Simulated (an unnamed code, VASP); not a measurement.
# MoS2 (2H-MoS2 4 layers, 2H (AA')) in two plane-wave programs, part 2 of 2

Wanted: the spread between two codes on one cell, functional and k mesh. Of the first pair: The structure shown is the start of the unnamed-code relaxation below; VASP solves that cell, so the two are compared at the walk's first step.

VASP 6.6.1 and the unnamed code.

So far: The structure; the unnamed code: relaxation, PBE with D3(BJ).

### 3. VASP: single point, PBE with D3(BJ), start cell, pair 1

Level of this step: PBE with D3(BJ), no spin polarisation; plane waves and PAW (S, Mo_sv) (VASP).

The same cell, functional, mesh and smearing now go to VASP, with its own data sets.

Lines of VASP's logs that name or quote its potential files are left out.

INCAR reads:

```
SYSTEM = MoS2
PREC = Accurate
ENCUT = 400
EDIFF = 1E-06
NELM = 120
ISMEAR = -1
SIGMA = 0.05
LREAL = .FALSE.
ALGO = Normal
GGA = PE
IVDW = 12
NBANDS = 64
LASPH = .TRUE.
LORBIT = 11
LWAVE = .FALSE.
LCHARG = .FALSE.
ISIF = 2
LDIPOL = .TRUE.
IDIPOL = 3
DIPOL = 0.5 0.5 0.5
LVHAR = .TRUE.
GGA_COMPAT = .FALSE.
EFERMI = MIDGAP
NELMDL = -8
KPAR = 2
```

POSCAR reads:

```
MoS2
1.0
    3.1800000000      0.0000000000      0.0000000000
   -1.5900000000      2.7539610000      0.0000000000
    0.0000000000      0.0000000000     75.1503910000
S Mo
8 4
Direct
    0.3333333333      0.6666666667      0.3532915750
    0.3333333333      0.6666666667      0.3967058269
    0.0000000000      0.0000000000      0.4366257788
    0.0000000000      0.0000000000      0.4800400174
    0.3333333333      0.6666666667      0.5199599693
    0.3333333333      0.6666666667      0.5633742212
    0.0000000000      0.0000000000      0.6032941731
    0.0000000000      0.0000000000      0.6467084250
    0.0000000000      0.0000000000      0.3749987009
    0.3333333333      0.6666666667      0.4583329047
    0.0000000000      0.0000000000      0.5416670953
    0.3333333333      0.6666666667      0.6250012991
```

KPOINTS reads:

```
Automatic mesh
0
Gamma
12 12 1
0 0 0
```

The projector-augmented-wave data sets are S and Mo_sv (PBE family, release 64).

Command:

```console
> mpirun -np 2 vasp_std
```

Numbers of over 12 decimals in the logs are rounded to 6 here.

What it wrote:

```text
[banner, memory and clock lines left out]
running    2 mpi-ranks, on    1 nodes
 distrk:  each k-point on    1 cores,    2 groups
 distr:  one band on    1 cores,    1 groups

 POSCAR found type information on POSCAR S Mo
 POSCAR found :  2 types and      12 ions
 LDA part: xc-table for (Slater+PW92), standard interpolation
|                                                                             |
|           W    W    AA    RRRRR   N    N  II  N    N   GGGG   !!!           |
|           W    W   A  A   R    R  NN   N  II  NN   N  G    G  !!!           |
|           W    W  A    A  R    R  N N  N  II  N N  N  G       !!!           |
|           W WW W  AAAAAA  RRRRR   N  N N  II  N  N N  G  GGG   !            |
|           WW  WW  A    A  R   R   N   NN  II  N   NN  G    G                |
|           W    W  A    A  R    R  N    N  II  N    N   GGGG   !!!           |
|                                                                             |
|     One of the lattice vectors is very long (>50 A), but AMIN is rather     |
|     large. This can spoil convergence since charge sloshing might occur     |
|     along the long lattice vector. If problems with convergence are         |
|     observed, try to decrease AMIN to a smaller value (e.g. 0.01).          |
|     Note: This warning only applies if the self-consistency cycle is        |
|     used.                                                                   |
|                                                                             |

 POSCAR, INCAR and KPOINTS ok, starting setup
 FFT: planning ... GRIDC
 FFT: planning ... GRID_SOFT
 FFT: planning ... GRID
 WAVECAR not read
 entering main loop
       N       E                     dE             d eps       ncg     rms          rms(c)
DAV:   1     0.804448896301E+03    0.80445E+03   -0.47521E+04  3152   0.108E+03
DAV:   2    -0.178853054526E+02   -0.82233E+03   -0.80661E+03  3184   0.288E+02
DAV:   3    -0.904831773326E+02   -0.72598E+02   -0.71563E+02  2800   0.793E+01
DAV:   4    -0.931352389832E+02   -0.26521E+01   -0.26345E+01  3160   0.149E+01
DAV:   5    -0.932203666591E+02   -0.85128E-01   -0.84905E-01  3384   0.254E+00
DAV:   6    -0.932224829331E+02   -0.21163E-02   -0.21149E-02  3168   0.407E-01
DAV:   7    -0.932225829721E+02   -0.10004E-03   -0.99966E-04  3304   0.775E-02
DAV:   8    -0.932225869380E+02   -0.39659E-05   -0.39639E-05  2728   0.142E-02    0.426E+01
DAV:   9    -0.891576817804E+02    0.40649E+01   -0.47119E+01  2632   0.258E+01    0.184E+01
DAV:  10    -0.882405411778E+02    0.91714E+00   -0.28308E+01  2696   0.193E+01    0.112E+01
DAV:  11    -0.869474085581E+02    0.12931E+01   -0.51828E+00  2776   0.880E+00    0.445E+00
DAV:  12    -0.870168784632E+02   -0.69470E-01   -0.61430E-01  3096   0.259E+00    0.251E+00
DAV:  13    -0.869532201738E+02    0.63658E-01   -0.28191E-01  2784   0.208E+00    0.637E-01
DAV:  14    -0.869538219439E+02   -0.60177E-03   -0.19416E-02  3192   0.509E-01    0.471E-01
[...]
DAV:  22    -0.869530164743E+02   -0.49612E-04   -0.46272E-06  2344   0.528E-03    0.106E-02
DAV:  23    -0.869530821823E+02   -0.65708E-04   -0.36460E-06  2040   0.420E-03    0.260E-03
DAV:  24    -0.869531059552E+02   -0.23773E-04   -0.46844E-07  1824   0.202E-03    0.228E-03
DAV:  25    -0.869531230350E+02   -0.17080E-04   -0.18074E-07  1648   0.945E-04    0.212E-03
DAV:  26    -0.869531420554E+02   -0.19020E-04   -0.24511E-07  1768   0.920E-04    0.102E-03
DAV:  27    -0.869531493989E+02   -0.73435E-05   -0.74599E-08  1544   0.564E-04    0.370E-04
DAV:  28    -0.869531535712E+02   -0.41723E-05   -0.68061E-08  1648   0.480E-04    0.239E-04
DAV:  29    -0.869531543550E+02   -0.78382E-06   -0.24837E-09  1416   0.242E-04
   1 F= -.91588712E+02 E0= -.91588711E+02  d E =-.168440E-05
```

Parts of OUTCAR (step 3):

```text
ion  position               nearest neighbor table
   1  0.333  0.667  0.353-   9 2.46   9 2.46   9 2.46
   2  0.333  0.667  0.397-   9 2.46   9 2.46   9 2.46
   3  0.000  0.000  0.437-  10 2.46  10 2.46  10 2.46
   4  0.000  0.000  0.480-  10 2.46  10 2.46  10 2.46
   5  0.333  0.667  0.520-  11 2.46  11 2.46  11 2.46
   6  0.333  0.667  0.563-  11 2.46  11 2.46  11 2.46
   7  0.000  0.000  0.603-  12 2.46  12 2.46  12 2.46
   8  0.000  0.000  0.647-  12 2.46  12 2.46  12 2.46
   9  0.000  0.000  0.375-   1 2.46   1 2.46   2 2.46   2 2.46   1 2.46   2 2.46
  10  0.333  0.667  0.458-   4 2.46   4 2.46   4 2.46   3 2.46   3 2.46   3 2.46
  11  0.000  0.000  0.542-   6 2.46   6 2.46   5 2.46   5 2.46   6 2.46   5 2.46
  12  0.333  0.667  0.625-   8 2.46   8 2.46   7 2.46   7 2.46   8 2.46   7 2.46

  LATTYP: Found a hexagonal cell.
 ALAT       =     3.1800000000
 C/A-ratio  =    23.6321984277

 Subroutine GETGRP returns: Found 12 space group operations
 (whereof  6 operations were pure point group operations)

The static configuration has the point symmetry C_3v.
 The point group associated with its full space group is D_3d.

 Found     19 irreducible k-points:

   k-points           NKPTS =     19   k-points in BZ     NKDIM =     19   number of bands    NBANDS=     64

   dimension x,y,z NGX =    24 NGY =   24 NGZ =  490
   dimension x,y,z NGXF=    48 NGYF=   48 NGZF=  980

   ENCUT  =  400.0 eV  29.40 Ry    5.42 a.u.   5.19  5.19122.55*2*pi/ulx,y,z

   NELECT =     104.0000    total number of electrons

 k-points in reciprocal lattice and weights: Automatic mesh
   0.00000000  0.00000000  0.00000000       0.007
   0.08333333  0.00000000  0.00000000       0.042
   0.16666667 -0.00000000  0.00000000       0.042
   0.25000000  0.00000000  0.00000000       0.042
   0.33333333  0.00000000  0.00000000       0.042
   0.41666667 -0.00000000  0.00000000       0.042
   0.50000000  0.00000000  0.00000000       0.021
   0.08333333  0.08333333  0.00000000       0.042
   0.16666667  0.08333333  0.00000000       0.083
[...]
0.33333333  0.25000000  0.00000000       0.083
   0.33333333  0.33333333  0.00000000       0.014

 dipolmoment           0.000000      0.000000      0.000007 electrons x Angstroem

 average (electrostatic) potential at core
       1 -92.9952       2 -93.0123       3 -93.0168       4 -93.0167       5 -93.0166
       6 -93.0167       7 -93.0122       8 -92.9951       9 -83.3986      10 -83.3997
      11 -83.3996      12 -83.3985

 E-fermi :  -0.8785

 k-point     1 :       0.0000    0.0000    0.0000
  band No.  band energies     occupation
    ...
     48      -2.7922      2.00000
     49      -2.2458      2.00000
     50      -1.8132      2.00000
     51      -1.5185      1.99999
     52      -1.3541      1.99985
     53       0.9555      0.00000
     54       0.9556      0.00000
     55       0.9574      0.00000
     56       0.9575      0.00000
     57       0.9654      0.00000
    ...

 k-point     2 :       0.0833    0.0000    0.0000
  band No.  band energies     occupation
    ...
     48      -2.5176      2.00000
     49      -2.2321      2.00000
     50      -1.8514      2.00000
     51      -1.6275      2.00000
     52      -1.5094      1.99999
     53       0.7990      0.00000
     54       0.8115      0.00000
     55       0.8314      0.00000
     56       0.8473      0.00000
     57       0.8482      0.00000
    ...

 k-point     3 :       0.1667   -0.0000    0.0000
  band No.  band energies     occupation
    ...
     48      -2.5489      2.00000
     49      -2.2942      2.00000
     50      -2.1076      2.00000
     51      -2.0098      2.00000
     52      -1.9707      2.00000
     53       0.2382      0.00000
     54       0.3308      0.00000
     55       0.4677      0.00000
     56       0.6124      0.00000
     57       0.6286      0.00000
    ...

 Edisp (eV)   -4.63556

  Total      -9.04651    -9.04651   -17.65779    -0.00000     0.00000     0.00000
  in kB     -22.02294   -22.02294   -42.98637    -0.00000     0.00000     0.00000
  external pressure =      -29.01 kB  Pullay stress =        0.00 kB

  energy-cutoff  :      400.00
  volume of cell :      658.14
      direct lattice vectors                 reciprocal lattice vectors
     3.180000000  0.000000000  0.000000000     0.314465409  0.181556674  0.000000000
    -1.590000000  2.753961000  0.000000000     0.000000000  0.363113348  0.000000000
     0.000000000  0.000000000 75.150391000     0.000000000  0.000000000  0.013306651

 POSITION                                       TOTAL-FORCE (eV/Angst)
 -----------------------------------------------------------------------------------
     -0.00000      1.83597     26.55000        -0.000000     -0.000000      1.257894
     -0.00000      1.83597     29.81260        -0.000000      0.000000     -1.237643
      0.00000      0.00000     32.81260        -0.000000      0.000000      1.252890
      0.00000      0.00000     36.07520         0.000000     -0.000000     -1.251380
     -0.00000      1.83597     39.07519        -0.000000      0.000000      1.251380
     -0.00000      1.83597     42.33779        -0.000000     -0.000000     -1.252890
      0.00000      0.00000     45.33779        -0.000000     -0.000000      1.237643
      0.00000      0.00000     48.60039         0.000000     -0.000000     -1.257894
      0.00000      0.00000     28.18130         0.000000      0.000000      0.024599
     -0.00000      1.83597     34.44390        -0.000000     -0.000000      0.000788
      0.00000      0.00000     40.70649         0.000000      0.000000     -0.000788
     -0.00000      1.83597     46.96909         0.000000     -0.000000     -0.024599
 -----------------------------------------------------------------------------------
    total drift:                                0.000001     -0.000001      0.000990

  FREE ENERGIE OF THE ION-ELECTRON SYSTEM (eV)
  ---------------------------------------------------
  free  energy   TOTEN  =       -91.5887120074 eV

  energy  without entropy=      -91.5887103230  energy(sigma->0) =      -91.58871117

 vacuum level on the upper side and lower side of the slab         4.143         4.143

 total charge
# of ion       s       p       d       tot
------------------------------------------
    1        1.365   2.308   0.000   3.673
    2        1.367   2.307   0.000   3.674
    3        1.367   2.306   0.000   3.673
    4        1.367   2.306   0.000   3.673
    5        1.367   2.306   0.000   3.673
    6        1.367   2.306   0.000   3.673
    7        1.367   2.307   0.000   3.674
    8        1.365   2.308   0.000   3.673
    9        2.275   6.198   3.859  12.333
   10        2.275   6.198   3.861  12.334
   11        2.275   6.198   3.861  12.334
   12        2.275   6.198   3.859  12.333
--------------------------------------------------
tot         20.032  43.249  15.441  78.721

[... 3 further parts left out ...]
```

This run has no spin polarisation, so a moment on Mo, if there is one, isn't seen.

### 4. Side by side

Known differences besides the potentials themselves: the unnamed code cuts the interaction across the vacuum, VASP repeats the sheet with a dipole correction (LDIPOL); the cutoff is 420 eV in the unnamed code and 400 eV in VASP. Total energies have different zeros and are not compared.

Forces on 7 of the 12 atoms, those with the largest forces and the largest differences (eV/Å; atoms numbered as in POSCAR):

| atom | unnamed code x, y, z | VASP x, y, z |
| --- | --- | --- |
| S1 | 0.000, 0.000, 1.254 | 0.000, 0.000, 1.258 |
| S2 | 0.000, 0.000, -1.233 | 0.000, 0.000, -1.238 |
| S3 | 0.000, 0.000, 1.248 | 0.000, 0.000, 1.253 |
| S4 | 0.000, 0.000, -1.246 | 0.000, 0.000, -1.251 |
| S5 | 0.000, 0.000, 1.246 | 0.000, 0.000, 1.251 |
| S6 | 0.000, 0.000, -1.248 | 0.000, 0.000, -1.253 |
| S8 | 0.000, 0.000, -1.254 | 0.000, 0.000, -1.258 |

The forces differ by 2.3 meV/Å r.m.s., which is 0.4 % of the r.m.s. force of 0.589 eV/Å (both taken over all components). Where the cell holds vacuum, a pressure given here is an average over it and none of the material.

### 5. The unnamed code: relaxation, PBE with D3(BJ)

This run makes the geometry at which the two programs are then compared.

The structure compared here is the end of the unnamed-code relaxation.

This is the run of step 2 again, met here at its other cell.

### 6. VASP: single point, PBE with D3(BJ), relaxed cell, pair 2

The same cell, functional, mesh and smearing now go to VASP, with its own data sets.

INCAR is that of step 3.

POSCAR reads:

```
MoS2
1.0
    3.1505288164      0.0000000000      0.0000000000
   -1.5752644082      2.7284379904      0.0000000000
    0.0000000000      0.0000000000     75.1503909542
S Mo
8 4
Direct
    0.3333333333      0.6666666667      0.3583650148
    0.3333333333      0.6666666667      0.4000711326
    0.0000000000      0.0000000000      0.4389336286
    0.0000000000      0.0000000000      0.4805977599
    0.3333333333      0.6666666667      0.5194022401
    0.3333333333      0.6666666667      0.5610663714
    0.0000000000      0.0000000000      0.5999288674
    0.0000000000      0.0000000000      0.6416349852
    0.0000000000      0.0000000000      0.3792287524
    0.3333333333      0.6666666667      0.4597659338
    0.0000000000      0.0000000000      0.5402340662
    0.3333333333      0.6666666667      0.6207712476
```

KPOINTS is that of step 3.

Command:

```console
> mpirun -np 2 vasp_std
```

What it wrote:

```text
[banner, memory and clock lines left out]
running    2 mpi-ranks, on    1 nodes
[...]
LDA part: xc-table for (Slater+PW92), standard interpolation
 [... a notice as in an earlier step ...]

 POSCAR, INCAR and KPOINTS ok, starting setup
[...]
entering main loop
       N       E                     dE             d eps       ncg     rms          rms(c)
DAV:   1     0.815887253807E+03    0.81589E+03   -0.47967E+04  3136   0.108E+03
DAV:   2    -0.177887772912E+02   -0.83368E+03   -0.81689E+03  3176   0.292E+02
DAV:   3    -0.902686877096E+02   -0.72480E+02   -0.71462E+02  2784   0.796E+01
DAV:   4    -0.928765796736E+02   -0.26079E+01   -0.25875E+01  3200   0.149E+01
[...]
DAV:  28    -0.871534089401E+02   -0.22036E-05   -0.24885E-08  1528   0.324E-04    0.222E-04
DAV:  29    -0.871534101266E+02   -0.11865E-05   -0.12370E-08  1488   0.216E-04    0.140E-04
DAV:  30    -0.871534107452E+02   -0.61857E-06   -0.36899E-09  1472   0.193E-04
   1 F= -.92025998E+02 E0= -.92025996E+02  d E =-.389745E-05
```

Hardware: 2 MPI ranks of Intel Xeon 6975P-C (Granite Rapids), shared host.

From OUTCAR (step 6):

```text
 Edisp (eV)   -4.87259

  Total      -0.52123    -0.52123    -0.58501     0.00000     0.00000     0.00000
  in kB      -1.29274    -1.29274    -1.45093     0.00000     0.00000     0.00000
  external pressure =       -1.35 kB  Pullay stress =        0.00 kB

 POSITION                                       TOTAL-FORCE (eV/Angst)
 -----------------------------------------------------------------------------------
     -0.00000      1.81896     26.93127        -0.000000     -0.000000      0.008409
     -0.00000      1.81896     30.06550        -0.000000     -0.000000     -0.010002
      0.00000      0.00000     32.98603        -0.000000     -0.000000      0.011104
      0.00000      0.00000     36.11711        -0.000000      0.000000     -0.010934
     -0.00000      1.81896     39.03328         0.000000     -0.000000      0.010934
     -0.00000      1.81896     42.16436         0.000000     -0.000000     -0.011104
      0.00000      0.00000     45.08489         0.000000     -0.000000      0.010002
      0.00000      0.00000     48.21912         0.000000      0.000000     -0.008409
      0.00000      0.00000     28.49919         0.000000     -0.000000     -0.000740
     -0.00000      1.81896     34.55159        -0.000000     -0.000000      0.000189
      0.00000      0.00000     40.59880         0.000000      0.000000     -0.000189
     -0.00000      1.81896     46.65120        -0.000000      0.000000      0.000740
 -----------------------------------------------------------------------------------
    total drift:                                0.000001     -0.000001      0.000000

  FREE ENERGIE OF THE ION-ELECTRON SYSTEM (eV)
  ---------------------------------------------------
  free  energy   TOTEN  =       -92.0259980125 eV

  energy  without entropy=      -92.0259941150  energy(sigma->0) =      -92.02599606

[... 1 part as in an earlier step ...]

[... 2 further parts left out ...]
[key lines of the parts left out:]
E-fermi :  -0.6027
```

### 7. Differences

The two programs side by side:

| quantity | unnamed code | VASP | difference |
| --- | --- | --- | --- |
| gap on the k mesh (eV) | 0.920 | 0.935 | -0.015 |

The largest component of a force difference here is 11 meV/Å. A gap on the mesh is an upper bound, since the band edges may lie between its points. Where the cell holds vacuum, a pressure given here is an average over it and none of the material.

### 8. Results

- r.m.s. force difference (single point, PBE with D3(BJ), start cell, pair 1): 0.39 % of the r.m.s. force
- difference in gap on the k mesh (single point, PBE with D3(BJ), relaxed cell, pair 2): -0.015 eV

In words: The difference in gap on the k mesh is -0.015 eV (single point, PBE with D3(BJ), relaxed cell, pair 2), within the 0.08 eV picked in this series as the mark of a large difference. How closely two codes agree says nothing of how well the functional describes the real material.

[Lines on the potential files, build, host, timing and source positions are cut from VASP's logs without a mark.]

[Logs are printed without paths, hosts, clocks, repeated set-up lines and the standing remarks that a program may print on its own settings, such as how far it seeks lower states.]

[Hosts, paths, dates, database ids (printed as entryN), source tags and the programs' standing remarks are cut or masked in the printed files.]

[VASP runs that did not converge can be left out without a line of their own.]
